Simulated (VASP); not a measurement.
# NaPt (P6/mmm) in VASP: further runs, part 2 of 2

VASP 6.6.1.

### 3 Single point, r2SCAN

This run uses another cell than the first one, of 19.82 Å³/atom.

Input file POSCAR:

```
NaPt
1.0
    5.3683926380      0.0000000000      0.0000000000
   -2.6841963190      4.6491644020      0.0000000000
    0.0000000000      0.0000000000      4.7638565107
Na Pt
3 3
Direct
    0.5000000000      0.0000000000      0.0000000000
    0.5000000000      0.5000000000      0.0000000000
    0.0000000000      0.5000000000      0.0000000000
    0.0000000000      0.0000000000      0.0000000000
    0.3333333333      0.6666666667      0.5000000000
    0.6666666667      0.3333333333      0.5000000000
```

Input file INCAR.step1:

```
  ALGO = Normal
  EDIFF = 1E-4
  ENCUT = 520
  GGA = PE
  ISMEAR = 0
  LASPH = T
  LCHARG = F
  LREAL = F
  LWAVE = T
  NBANDS = 34
  NELM = 60
  PREC = Accurate
  SIGMA = 0.1
```

Input file INCAR.step2:

```
  ALGO = Normal
  EDIFF = 1E-6
  ENCUT = 520
  ISIF = 2
  ISMEAR = 0
  ISTART = 1
  LASPH = T
  LCHARG = F
  LMIXTAU = T
  LREAL = F
  LWAVE = F
  METAGGA = R2SCAN
  NBANDS = 34
  NELM = 60
  PREC = Accurate
  SIGMA = 0.1
```

Input file KPOINTS:

```
k-points
0
Gamma
  6 6 4
```

Potentials or basis: VASP PAW PBE potentials, release 64 (Na_pv, Pt).

The run is started by

```sh
$ cat potpaw_PBE.64/Na_pv/POTCAR potpaw_PBE.64/Pt/POTCAR > POTCAR
$ cp INCAR.step1 INCAR
$ mpirun -np 1 vasp_std > vasp.out
$ cp INCAR.step2 INCAR
$ mpirun -np 1 vasp_std > vasp.out
```

OUTCAR:

```text
EDIFF = 1E-6
   ENCUT = 520
   ISIF = 2
   ISMEAR = 0
   ISTART = 1
   LASPH = T
   LREAL = F
   METAGGA = R2SCAN
   NELM = 60
   PREC = Accurate

 ion  position               nearest neighbor table
   1  0.500  0.000  0.000-   4 2.68   4 2.68   2 2.68   2 2.68   3 2.68   3 2.68   6 2.84   5 2.84
                             6 2.84   5 2.84
   2  0.500  0.500  0.000-   3 2.68   3 2.68   4 2.68   1 2.68   1 2.68   4 2.68   6 2.84   5 2.84
                             6 2.84   5 2.84
   3  0.000  0.500  0.000-   2 2.68   2 2.68   4 2.68   4 2.68   1 2.68   1 2.68   6 2.84   5 2.84
                             6 2.84   5 2.84
   4  0.000  0.000  0.000-   1 2.68   1 2.68   3 2.68   3 2.68   2 2.68   2 2.68
   5  0.333  0.667  0.500-   3 2.84   3 2.84   1 2.84   1 2.84   2 2.84   2 2.84   6 3.10   6 3.10
                             6 3.10
   6  0.667  0.333  0.500-   3 2.84   3 2.84   1 2.84   1 2.84   2 2.84   2 2.84   5 3.10   5 3.10
                             5 3.10

  LATTYP: Found a hexagonal cell.
 ALAT       =     5.3683926380
 C/A-ratio  =     0.8873897332

  Lattice vectors:

 A1 = (   5.3683926380,   0.0000000000,   0.0000000000)
 A2 = (  -2.6841963190,   4.6491644020,   0.0000000000)
 A3 = (   0.0000000000,   0.0000000000,   4.7638565107)

Analysis of symmetry for initial positions (statically):
=====================================================================
 Subroutine PRICEL returns:
 Original cell was already a primitive cell.

 Routine SETGRP: Setting up the symmetry group for a
 hexagonal supercell.

 Subroutine GETGRP returns: Found 24 space group operations
 (whereof 24 operations were pure point group operations)
 out of a pool of 24 trial point group operations.

The static configuration has the point symmetry D_6h.

Analysis of symmetry for dynamics (positions and initial velocities):
=====================================================================
 Subroutine PRICEL returns:
 Original cell was already a primitive cell.

 Routine SETGRP: Setting up the symmetry group for a
 hexagonal supercell.

 Subroutine GETGRP returns: Found 24 space group operations
 (whereof 24 operations were pure point group operations)
 out of a pool of 24 trial point group operations.

The dynamic configuration has the point symmetry D_6h.

 Subroutine INISYM returns: Found 24 space group operations
 (whereof 24 operations are pure point group operations),
 and found     1 'primitive' translations

----------------------------------------------------------------------------------------

                                     Primitive cell

  volume of cell :     118.8989

  direct lattice vectors                    reciprocal lattice vectors
     5.368392638  0.000000000  0.000000000     0.186275496  0.107546208  0.000000000
    -2.684196319  4.649164402  0.000000000     0.000000000  0.215092415  0.000000000
     0.000000000  0.000000000  4.763856511     0.000000000  0.000000000  0.209913963

  length of vectors
     5.368392638  5.368392638  4.763856511     0.215092415  0.215092415  0.209913963

  position of ions in fractional coordinates (direct lattice)
     0.500000000  0.000000000  0.000000000
     0.500000000  0.500000000  0.000000000
[... 42 lines left out ...]
  0.000000  0.000000  0.000000      1.000000
  0.166667 -0.000000  0.000000      6.000000
  0.333333 -0.000000  0.000000      6.000000
  0.500000  0.000000  0.000000      3.000000
  0.166667  0.166667  0.000000      6.000000
  0.333333  0.166667  0.000000     12.000000
[... 13 lines left out ...]
  0.333333  0.166667  0.500000     12.000000
  0.333333  0.333333  0.500000      2.000000
   k-points           NKPTS =     21   k-points in BZ     NKDIM =     21   number of bands    NBANDS=     34
   number of dos      NEDOS =    301   number of ions     NIONS =      6
   total plane-waves  NPLWV =  57600
   dimension x,y,z NGX =    40 NGY =   40 NGZ =   36
   dimension x,y,z NGXF=    80 NGYF=   80 NGZF=   72
   ions per type =               3   3
   NGX,Y,Z   is equivalent  to a cutoff of  12.39, 12.39, 12.56 a.u.
   NGXF,Y,Z  is equivalent  to a cutoff of  24.77, 24.77, 25.13 a.u.
 SYSTEM =  unknown system
   PREC   = accura    normal or accurate (medium, high low for compatibility)
   ISTART =      1    job   : 0-new  1-cont  2-samecut
   ICHARG =      0    charge: 1-file 2-atom 10-const
   ISPIN  =      1    spin polarized calculation?
   LNONCOLLINEAR =      F non collinear calculations
   LSORBIT =      F    spin-orbit coupling
   LASPH  =      T    aspherical Exc in radial PAW
   ENCUT  =  520.0 eV  38.22 Ry    6.18 a.u.   9.98  9.98  8.86*2*pi/ulx,y,z
   NELM   =     60;   NELMIN=  2; NELMDL=  0     # of ELM steps
   EDIFF  = 0.1E-05   stopping-criterion for ELM
   LREAL  =      F    real-space projection
   EDIFFG = 0.1E-04   stopping-criterion for IOM
   NSW    =      0    number of steps for IOM
   IBRION =     -1    ionic relax: 0-MD 1-quasi-New 2-CG
   NFREE  =      0    steps in history (QN), initial steepest desc. (CG)
   ISIF   =      2    stress and relaxation
   ISYM   =      2    0-nonsym 1-usesym 2-fastsym
   POTIM  = 0.5000    time-step for ionic-motion
   TEBEG  =    0.0;   TEEND  =   0.0 temperature during run
   PSTRESS=    0.0 pullay stress
   NELECT =      51.0000    total number of electrons
   NUPDOWN=      -1.0000    fix difference up-down
   EMIN   =  10.00;   EMAX   =-10.00  energy-range for DOS
   EFERMI =   0.00;   METHOD = LEGACY
   ISMEAR =     0;   SIGMA  =   0.10  broadening in eV -4-tet -1-fermi 0-gaus
   EFERMI_NEDOS =   21; number of points for ismear=-14 and -15
   IALGO  =     38    algorithm
   IMIX   =      4    mixing-type and parameters
     AMIX     =   0.40;   BMIX     =  1.00
     AMIX_MAG =   1.60;   BMIX_MAG =  1.00
  volume/ion in A,a.u.               =      19.82       133.73
  Fermi-wavevector in a.u.,A,eV,Ry     =   1.234636  2.333124 20.739715  1.524326
  Thomas-Fermi vector in A             =   2.369318
   LORBIT       =      0    0 simple, 1 ext, 2 COOP (PROOUT), +10 PAW based schemes
   METAGGA = R2SCAN    functional components
   LHFCALC =     F    Hartree Fock is set to
   AEXX    =    0.0000 exact exchange contribution
   IVDW    =     0    specifies the selected vdW correction
   LEPSILON=     F    determine dielectric tensor
   LRPA    =     F    only Hartree local field effects (RPA)
 non-spin polarized calculation
 Gauss-broadening in eV      SIGMA  =   0.10
  energy-cutoff  :      520.00
  volume of cell :      118.90
 maximum number of plane-waves:      3219
 NGX is ok and might be reduce to    40
   NGX = 19   NGY = 19   NGZ = 17

 number of electron      51.0000002 magnetization

 Free energy of the ion-electron system (eV)
  ---------------------------------------------------
  ext. energy  EPLUGINS =         0.00000000
  ---------------------------------------------------
  free energy    TOTEN  =      -160.90983130 eV

  energy without entropy =     -160.88826020  energy(sigma->0) =     -160.89904575

 E-fermi :   3.4559     XC(G=0): -10.6201

 val. band max:        3.4555966192   @ k =   0.5000   0.0000   0.2500
 cond. band min:       3.4810823513   @ k =   0.3333   0.3333   0.5000
 fundamental gap:      0.0254857321
 Fermi energy:         3.4558653040

 k-point     1 :       0.0000    0.0000    0.0000
  band No.  band energies     occupation
      1     -21.4076      2.00000
      2     -21.1345      2.00000
      3     -21.1344      2.00000
      4     -20.9645      2.00000
      5     -20.8912      2.00000
      6     -20.8912      2.00000
[... 766 lines left out ...]
     33      11.9162      0.00000
     34      11.9162      0.00000

------------------------ aborting loop because EDIFF is reached ----------------------------------------

  FORCE on cell =-STRESS in cart. coord.  units (eV):
  Direction    XX          YY          ZZ          XY          YZ          ZX
  --------------------------------------------------------------------------------------
  -------------------------------------------------------------------------------------
  Total       -0.0508151     -0.0508151     -0.3011209      0.0000000     -0.0000000      0.0000000
  in kB       -0.6847390     -0.6847390     -4.0576418      0.0000000     -0.0000000      0.0000000
  external PRESSURE =      -1.8090400 kB  Pullay stress =       0.0000000 kB

 VOLUME and BASIS-vectors are now :
 -----------------------------------------------------------------------------
  energy-cutoff  :      520.00
  volume of cell :      118.90
      direct lattice vectors                 reciprocal lattice vectors
     5.368392638  0.000000000  0.000000000     0.186275496  0.107546208  0.000000000
    -2.684196319  4.649164402  0.000000000     0.000000000  0.215092415  0.000000000
     0.000000000  0.000000000  4.763856511     0.000000000  0.000000000  0.209913963

 POSITION                                       TOTAL-FORCE (eV/Angst)
 -----------------------------------------------------------------------------------
      2.68420      0.00000      0.00000        -0.000000      0.000000      0.000000
      1.34210      2.32458      0.00000        -0.000000      0.000000      0.000000
     -1.34210      2.32458      0.00000        -0.000000      0.000000      0.000000
      0.00000      0.00000      0.00000        -0.000000      0.000000      0.000000
     -0.00000      3.09944      2.38193        -0.000000      0.000000     -0.000000
      2.68420      1.54972      2.38193         0.000000      0.000000      0.000000
 -----------------------------------------------------------------------------------
    total drift:                               -0.000000      0.000000     -0.000000

  FREE ENERGIE OF THE ION-ELECTRON SYSTEM (eV)
  ---------------------------------------------------
  free  energy   TOTEN  =      -160.9098313024 eV

  energy  without entropy=     -160.8882602001  energy(sigma->0) =     -160.89904575
```

It took 6.5 min on 1 thread of Intel Xeon 8259CL, shared host; peak memory 0.28 GiB.

What came out:

```
Free energy            : -160.9098 eV
Pressure               : -0.2 GPa
Band gap on the k mesh : zero (an odd number of electrons rules out a gap without spin polarisation)
```

Stress tensor (GPa, compression positive):
```
-0.07  0.00  0.00
 0.00 -0.07  0.00
 0.00  0.00 -0.41
```

Levels at points of the mesh, in eV from the Fermi level:
```tsv
k point	band 22	band 23	band 24	band 25	band 26	band 27	band 28	band 29	band 30	band 31
(0.00, 0.00, 0.00)	-1.54	-1.14	-0.62	-0.62	0.58	2.53	3.17	4.40	4.40	4.84
(0.50, 0.00, 0.00)	-1.06	-0.91	-0.80	-0.47	-0.10	1.47	1.65	4.94	5.24	5.64
(0.00, 0.00, 0.50)	-1.19	-1.19	-0.64	-0.60	-0.60	3.63	3.66	4.16	5.14	5.15
(0.50, 0.00, 0.50)	-0.81	-0.80	-0.79	-0.57	0.03	0.36	0.59	3.57	3.93	4.41
```

Caveat: the PAW data sets were made with another functional, which shifts forces and pressure a little; spin-orbit coupling is left out, which moves the levels of the heavy elements.

### 4 Relaxation of cell and atoms, r2SCAN

POSCAR, as its differences from that of step 3:

```diff
@@ -2,5 +2,5 @@
 1.0
-    5.3683926380      0.0000000000      0.0000000000
-   -2.6841963190      4.6491644020      0.0000000000
-    0.0000000000      0.0000000000      4.7638565107
+    5.2477376689      0.0000000000      0.0000000000
+   -2.6238688345      4.5446741337      0.0000000000
+    0.0000000000      0.0000000000      4.2339701647
 Na Pt
```

Input file INCAR.step1:

```
  ALGO = Normal
  EDIFF = 1E-4
  ENCUT = 600
  GGA = PE
  ISMEAR = 0
  LASPH = True
  LCHARG = False
  LREAL = False
  LWAVE = True
  NELM = 60
  PREC = Accurate
  SIGMA = 0.1
```

Input file INCAR.step2:

```
  ALGO = Normal
  EDIFF = 1E-6
  EDIFFG = -0.04
  ENCUT = 600
  IBRION = 2
  ISIF = 3
  ISMEAR = 0
  ISTART = 1
  LASPH = True
  LCHARG = False
  LMIXTAU = True
  LREAL = False
  LWAVE = False
  METAGGA = R2SCAN
  NELM = 60
  NSW = 90
  PREC = Accurate
  SIGMA = 0.1
```

KPOINTS is that of step 3.

Potentials or basis: VASP PAW PBE potentials, release 64 (Na_pv, Pt).

The run is started by

```sh
$ cat potpaw_PBE.64/Na_pv/POTCAR potpaw_PBE.64/Pt/POTCAR > POTCAR
$ cp INCAR.step1 INCAR
$ mpirun -np 1 vasp_std > vasp.out
$ cp INCAR.step2 INCAR
$ mpirun -np 1 vasp_std > vasp.out
```

OUTCAR:

```text
EDIFF = 1E-6
   EDIFFG = -0.04
   ENCUT = 600
   IBRION = 2
   ISIF = 3
   ISMEAR = 0
   ISTART = 1
   LASPH = True
   LREAL = False
   METAGGA = R2SCAN
   NELM = 60
   NSW = 90
   PREC = Accurate

 ion  position               nearest neighbor table
   1  0.500  0.000  0.000-   5 2.60   6 2.60   5 2.60   6 2.60   4 2.62   4 2.62   3 2.62   3 2.62
                             2 2.62   2 2.62
   2  0.500  0.500  0.000-   5 2.60   6 2.60   5 2.60   6 2.60   3 2.62   3 2.62   4 2.62   4 2.62
                             1 2.62   1 2.62
   3  0.000  0.500  0.000-   5 2.60   6 2.60   5 2.60   6 2.60   2 2.62   2 2.62   1 2.62   1 2.62
                             4 2.62   4 2.62
   4  0.000  0.000  0.000-   1 2.62   1 2.62   2 2.62   2 2.62   3 2.62   3 2.62
   5  0.333  0.667  0.500-   3 2.60   3 2.60   1 2.60   1 2.60   2 2.60   2 2.60   6 3.03   6 3.03
                             6 3.03
   6  0.667  0.333  0.500-   3 2.60   3 2.60   1 2.60   1 2.60   2 2.60   2 2.60   5 3.03   5 3.03
                             5 3.03

  LATTYP: Found a hexagonal cell.
 ALAT       =     5.2477376689
 C/A-ratio  =     0.8068181818

  Lattice vectors:

 A1 = (   5.2477376689,   0.0000000000,   0.0000000000)
 A2 = (  -2.6238688345,   4.5446741337,   0.0000000000)
 A3 = (   0.0000000000,   0.0000000000,   4.2339701647)

[... 170 lines left out ...]
--------------------------------------- Ionic step        1  -------------------------------------------

 number of electron      51.0000017 magnetization

 Free energy of the ion-electron system (eV)
  ---------------------------------------------------
  ext. energy  EPLUGINS =         0.00000000
  ---------------------------------------------------
  free energy    TOTEN  =      -160.15054700 eV

  energy without entropy =     -160.13483553  energy(sigma->0) =     -160.14269126

------------------------ aborting loop because EDIFF is reached ----------------------------------------

  FORCE on cell =-STRESS in cart. coord.  units (eV):
  Direction    XX          YY          ZZ          XY          YZ          ZX
  --------------------------------------------------------------------------------------
  -------------------------------------------------------------------------------------
  Total        5.6564804      5.6564804     12.1058563     -0.0000000      0.0000000     -0.0000000
  in kB       89.7499486     89.7499486    192.0805707     -0.0000000      0.0000000     -0.0000000
  external PRESSURE =     123.8601560 kB  Pullay stress =       0.0000000 kB
[... 147 lines left out ...]
--------------------------------------- Ionic step        5  -------------------------------------------

 number of electron      50.9999981 magnetization

 Free energy of the ion-electron system (eV)
  ---------------------------------------------------
  ext. energy  EPLUGINS =         0.00000000
  ---------------------------------------------------
  free energy    TOTEN  =      -160.90875706 eV

  energy without entropy =     -160.88635415  energy(sigma->0) =     -160.89755560

 E-fermi :   3.4536     XC(G=0): -10.6235

 val. band max:        3.4389250371   @ k =   0.5000   0.0000   0.2500
 cond. band min:       3.4963618401   @ k =   0.3333   0.3333   0.5000
 fundamental gap:      0.0574368030
 Fermi energy:         3.4535733458

 k-point     1 :       0.0000    0.0000    0.0000
  band No.  band energies     occupation
      1     -21.3595      2.00000
      2     -21.0927      2.00000
      3     -21.0927      2.00000
      4     -20.9288      2.00000
      5     -20.8581      2.00000
      6     -20.8581      2.00000
[... 715 lines left out ...]
  FREE ENERGIE OF THE ION-ELECTRON SYSTEM (eV)
  ---------------------------------------------------
  free  energy   TOTEN  =      -160.9087570583 eV

  energy  without entropy=     -160.8863541511  energy(sigma->0) =     -160.89755560

 reached required accuracy - stopping structural energy minimisation
```

OUTCAR.step1:

```text
EDIFF = 1E-4
   ENCUT = 600
   GGA = PE
   ISMEAR = 0
[... 930 lines left out ...]
     -1.31193      2.27234      0.00000        -0.000000      0.000000      0.000000
      0.00000      0.00000      0.00000        -0.000000      0.000000      0.000000
     -0.00000      3.02978      2.11699         0.000000      0.000000      0.000000
      2.62387      1.51489      2.11699         0.000000      0.000000      0.000000
 -----------------------------------------------------------------------------------
    total drift:                                0.000000     -0.000000     -0.000000

  FREE ENERGIE OF THE ION-ELECTRON SYSTEM (eV)
  ---------------------------------------------------
  free  energy   TOTEN  =       -16.6944767378 eV

  energy  without entropy=      -16.6773785751  energy(sigma->0) =      -16.68592766
```

OSZICAR.step1:

```text
N       E                     dE             d eps       ncg     rms          rms(c)
DAV:   1     0.559530874280E+03    0.55953E+03   -0.27818E+04  1266   0.220E+03
DAV:   2     0.369255152851E+02   -0.52261E+03   -0.50690E+03  1310   0.566E+02
DAV:   3    -0.153656407214E+02   -0.52291E+02   -0.48519E+02  1510   0.156E+02
DAV:   4    -0.170562430896E+02   -0.16906E+01   -0.16790E+01  1354   0.295E+01
DAV:   5    -0.171146063110E+02   -0.58363E-01   -0.58344E-01  1738   0.524E+00    0.569E+00
DAV:   6    -0.168319578857E+02    0.28265E+00   -0.16578E+00  1388   0.779E+00    0.273E+00
DAV:   7    -0.167558744252E+02    0.76083E-01   -0.55156E-01  1364   0.577E+00    0.189E+00
DAV:   8    -0.167013680335E+02    0.54506E-01   -0.11352E-01  1380   0.301E+00    0.837E-01
DAV:   9    -0.166946905804E+02    0.66775E-02   -0.18519E-02  1592   0.934E-01    0.196E-01
DAV:  10    -0.166944909126E+02    0.19967E-03   -0.17654E-03  1232   0.330E-01    0.775E-02
DAV:  11    -0.166944767378E+02    0.14175E-04   -0.18470E-04  1002   0.124E-01
   1 F= -.16694477E+02 E0= -.16685928E+02  d E =-.170982E-01
```

Wall time 36 min (1 thread of Intel Xeon 8259CL, shared host); peak memory 0.32 GiB.

Results:

```
Free energy                           : -160.9088 eV
Relaxed volume                        : 19.80 Å³/atom
Relaxed cell                          : a = 5.389 Å, b = 5.389 Å, c = 4.725 Å, α = 90.00°, β = 90.00°, γ = 120.00°
Space group after relaxing (to 0.1 Å) : P6/mmm (No. 191)
Energy gained by relaxing             : 126.4 meV/atom
Ionic steps                           : 5
Pressure after relaxing               : 0.0 GPa
Band gap on the k mesh                : zero (an odd number of electrons rules out a gap without spin polarisation)
```

Step by step:
```tsv
step	energy change (eV)	largest force (eV/Å)	pressure (GPa)	volume (Å³)
1	0.0000	0.0000	12.39	100.98
2	-0.7247	0.0000	-0.72	121.11
3	-0.7255	0.0000	-0.46	120.44
4	-0.7464	0.0000	-0.28	119.70
5	-0.7582	0.0000	-0.02	118.82
```

Final structure:
```yaml
crystal:
  lattice:
    - [5.38864, 0.00000, 0.00000]
    - [-2.69432, 4.66670, 0.00000]
    - [0.00000, 0.00000, 4.72506]
  atoms:
    - { symbol: Na, position: [0.50000, 0.00000, 0.00000] }
    - { symbol: Na, position: [0.50000, 0.50000, 0.00000] }
    - { symbol: Na, position: [0.00000, 0.50000, 0.00000] }
    - { symbol: Pt, position: [0.00000, 0.00000, 0.00000] }
    - { symbol: Pt, position: [0.33333, 0.66667, 0.50000] }
    - { symbol: Pt, position: [0.66667, 0.33333, 0.50000] }
```

Caveat: the k points lie up to 0.33 Å⁻¹ apart in the final cell, too coarse for converged energies and pressures of a metal; the volume moved by over 15 % at a fixed basis, so the end points are rough; the PAW data sets were made with another functional, which shifts forces and pressure a little; spin-orbit coupling is left out, which moves the levels of the heavy elements.

### 5 The runs side by side

```csv
task,cell,cutoff (eV),gap on the mesh (eV),pressure (GPa)
single point,"a = 5.248, b = 5.248, c = 4.234 Å, angles 90.0, 90.0, 120.0°, 6 atoms",520,none,12.3
single point,"a = 5.368, b = 5.368, c = 4.764 Å, angles 90.0, 90.0, 120.0°, 6 atoms",520,none,-0.2
relaxation of cell and atoms,"relaxed from a = 5.248, b = 5.248, c = 4.234 Å, angles 90.0, 90.0, 120.0°, 6 atoms",600,none,0.0
```

Alike in all rows: level r2SCAN; potentials or basis VASP PAW PBE potentials, release 64 (Na_pv, Pt); no spin polarisation; k mesh 6 × 6 × 4; smearing gaussian 0.1 eV.

Caveats: some runs use coarse meshes; the PAW data sets were made with another functional, which shifts forces and pressure a little; spin-orbit coupling is left out, which moves the levels of the heavy elements; the volume moved by over 15 % at a fixed basis, so the end points are rough (at least some runs).

Absolute energies hang on the potentials; compare differences alone.

The gap in the log of VASP goes by the Fermi energy; the results here count the filled bands.